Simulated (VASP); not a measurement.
Calculation: PBE GGA, VASP's PBE PAW potentials (set 64) (plane waves; VASP).

The input files of a VASP run:

### INCAR
```
# general
SYSTEM  = ZrO2
PREC    = Accurate
ENCUT   = 600
LREAL   = .FALSE.   # projection in real space or not
LASPH   = .TRUE.   # aspherical one-centre terms

# electronic loop
EDIFF   = 1E-7
NELM    = 100
ALGO    = Normal   # blocked Davidson
LMAXMIX = 4   # l cut-off of mixed one-centre charges

# smearing
ISMEAR  = 0   # Gaussian
SIGMA   = 0.05   # width (eV)

# functional
GGA     = PE   # PBE

# ions
ISIF    = 2   # forces and stress, cell fixed

# output
LWAVE   = .FALSE.
LCHARG  = .FALSE.
```

### POSCAR
```
ZrO2
1
    0.0000000000     2.5336071818     2.5336071818
    2.5591991735    -0.0255919917     2.5591991735
    2.5591991735     2.5591991735    -0.0255919917
Zr O
1 2
Direct
  0.0000000000   0.0000000000   0.0000000000
  0.2500000000   0.2500000000   0.2500000000
  0.7500000000   0.7500000000   0.7500000000
```

**KPOINTS**
```
Automatic mesh
0
Gamma
8 8 8
0 0 0
```

POTCAR, in this order: Zr_sv O (PBE.64 set). Program: vasp_std.

### Question
What does the run give for the energy per atom (σ→0), largest force?

### Answer

```
Item                            Value
---------------------  --------------
energy per atom (σ→0)  -9.523 eV/atom
largest force              0.122 eV/Å
```

File OSZICAR:
```
...
DAV:  10    -0.285701378975E+02   -0.11973E-02   -0.50944E-03  3472   0.726E-01    0.146E-01
DAV:  11    -0.285701591341E+02   -0.21237E-04   -0.16945E-03  4032   0.345E-01    0.137E-01
DAV:  12    -0.285701008120E+02    0.58322E-04   -0.33216E-04  3328   0.145E-01    0.491E-03
DAV:  13    -0.285701024233E+02   -0.16113E-05   -0.11633E-05  4072   0.260E-02    0.271E-03
DAV:  14    -0.285701028701E+02   -0.44677E-06   -0.21325E-06  3760   0.103E-02    0.542E-03
DAV:  15    -0.285701026586E+02    0.21145E-06   -0.26241E-07  3304   0.488E-03    0.663E-04
DAV:  16    -0.285701026461E+02    0.12500E-07   -0.14697E-08  2072   0.106E-03
   1 F= -.28570103E+02 E0= -.28570103E+02  d E =-.902192E-13
```

The compound is ZrO2 in the fluorite structure, the high-temperature cubic form, which is unstable at 0 K; the monoclinic form is the stable one. This cell was strained or had an atom moved on purpose.
